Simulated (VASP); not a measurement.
Given:

```xyz
2
Lattice="4.1965 0.0000 0.0000 0.0000 4.1965 0.0000 0.0000 0.0000 4.1965" Properties=species:S:1:pos:R:3 pbc="T T T"
Rb     0.0000     0.0000     0.0000
Br     2.0982     2.0982     2.0982
```

Method: PBE GGA, VASP's PBE PAW potentials (set 64) (plane waves; VASP). Numerical set-up: 400 eV cut-off, 6×6×6 Γ-centred mesh, Gaussian smearing of 0.050 eV, potentials Rb_sv Br.

Task: What does the run give for the energy per atom (σ→0)?

Result: 
```
Property                       Result
---------------------  --------------
energy per atom (σ→0)  -3.002 eV/atom
```

The absolute energy has meaning only against runs of the same code, potentials and settings.

The structure comes from a computed database's RbBr entry (Pm-3m); how it stands against other phases isn't given here. It was relaxed first, which changed the volume by +5 %.
